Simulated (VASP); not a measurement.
Computed with PBEsol GGA, VASP's PBE PAW potentials (set 64) (plane waves; VASP 6.6.1).

VASP ran on this input.

**POSCAR**
```
Zr
1
    1.5897709225    -2.7535639584     0.0000000000
    1.5897709225     2.7535639584     0.0000000000
    0.0000000000     0.0000000000     5.1253340679
Zr
2
Direct
  0.3333330000   0.6666670000   0.2500000000
  0.6666670000   0.3333330000   0.7500000000
```

### INCAR
```
ALGO=Normal
EDIFF=1E-7
ENCUT=400
GGA=PS
ICHARG=11
ISMEAR=0
LASPH=.TRUE.
LCHARG=.FALSE.
LMAXMIX=4
LORBIT=11
LREAL=.FALSE.
LWAVE=.FALSE.
NELM=100
PREC=Accurate
SIGMA=0.05
SYSTEM=Zr
```

File KPOINTS:
```
k-points along high-symmetry lines
10
Line-mode
Reciprocal
  0.000000   0.000000   0.000000 ! GAMMA
  0.000000   0.500000   0.000000 ! M

  0.000000   0.500000   0.000000 ! M
 -0.333333   0.666667   0.000000 ! K

 -0.333333   0.666667   0.000000 ! K
  0.000000   0.000000   0.000000 ! GAMMA

  0.000000   0.000000   0.000000 ! GAMMA
  0.000000   0.000000   0.500000 ! A

  0.000000   0.000000   0.500000 ! A
  0.000000   0.500000   0.500000 ! L

  0.000000   0.500000   0.500000 ! L
 -0.333333   0.666667   0.500000 ! H

 -0.333333   0.666667   0.500000 ! H
  0.000000   0.000000   0.500000 ! A

  0.000000   0.500000   0.500000 ! L
  0.000000   0.500000   0.000000 ! M

 -0.333333   0.666667   0.500000 ! H
 -0.333333   0.666667   0.000000 ! K
```

POTCAR, in this order: Zr_sv (PBE.64 set). Program: vasp_std. Read from the step before: CHGCAR.

What VASP printed:

**OSZICAR**
```
       N       E                     dE             d eps       ncg     rms          rms(c)
DAV:   1     0.186604843345E+03    0.18660E+03   -0.12290E+04  2888   0.124E+03
DAV:   2    -0.465471841939E+01   -0.19126E+03   -0.18936E+03  3568   0.376E+02
DAV:   3    -0.179512208413E+02   -0.13297E+02   -0.13164E+02  5544   0.698E+01
DAV:   4    -0.181759272440E+02   -0.22471E+00   -0.22463E+00  3048   0.104E+01
DAV:   5    -0.181820879871E+02   -0.61607E-02   -0.61606E-02  4536   0.115E+00
DAV:   6    -0.181821210515E+02   -0.33064E-04   -0.33064E-04  3256   0.105E-01
DAV:   7    -0.181821218492E+02   -0.79772E-06   -0.79761E-06  4760   0.117E-02
DAV:   8    -0.181821218538E+02   -0.45593E-08   -0.53538E-08  2808   0.131E-03
   1 F= -.18182122E+02 E0= -.18180140E+02  d E =-.396466E-02
```

OUTCAR:
```
 val. band max:        9.3477960838   @ k =   0.0000   0.0000   0.4444

 cond. band min:       9.3689428038   @ k =  -0.3333   0.6667   0.2778



 k-point     1 :       0.0000    0.0000    0.0000
  band No.  band energies     occupation
      1     -39.3803      2.00000
      2     -39.2064      2.00000
      3     -17.9934      2.00000
      4     -17.0037      2.00000
      5     -17.0037      2.00000
      6     -16.8753      2.00000
      7     -16.8534      2.00000
      8     -16.8534      2.00000
      9       3.5480      2.00000
     10       6.1355      2.00000
     11      10.1659      0.00000
     12      10.1659      0.00000
     13      10.1994      0.00000
     14      10.5126      0.00000
     15      10.8687      0.00000
     16      10.8687      0.00000

 k-point     2 :       0.0000    0.0556    0.0000
  band No.  band energies     occupation
      1     -39.3761      2.00000
      2     -39.2044      2.00000
      3     -17.9827      2.00000
      4     -17.0287      2.00000
      5     -17.0117      2.00000
      6     -16.8797      2.00000
      7     -16.8795      2.00000
      8     -16.8568      2.00000
      9       3.6399      2.00000
     10       6.2218      2.00000
     11       9.8623      0.00000
     12      10.2513      0.00000
     13      10.3207      0.00000
     14      10.4511      0.00000
     15      10.7846      0.00000
     16      10.9493      0.00000

 k-point     3 :       0.0000    0.1111    0.0000
  band No.  band energies     occupation
      1     -39.3637      2.00000
      2     -39.1989      2.00000
      3     -17.9511      2.00000
      4     -17.1009      2.00000
      5     -17.0345      2.00000
      6     -16.9534      2.00000
      7     -16.8925      2.00000
      8     -16.8667      2.00000
      9       3.9078      2.00000
     10       6.4644      2.00000
     11       9.4792      0.00125
     12       9.8319      0.00000
     13      10.5050      0.00000
     14      10.5232      0.00000
...
```

The density is held fixed in this step, so its total energy and stress have no physical meaning.

The crystal is Zr in the hcp structure. It was relaxed first. It is a metal: the "val. band max" and "cond. band min" lines only give the levels nearest the Fermi level among the sampled k-points, and their difference is no band gap.
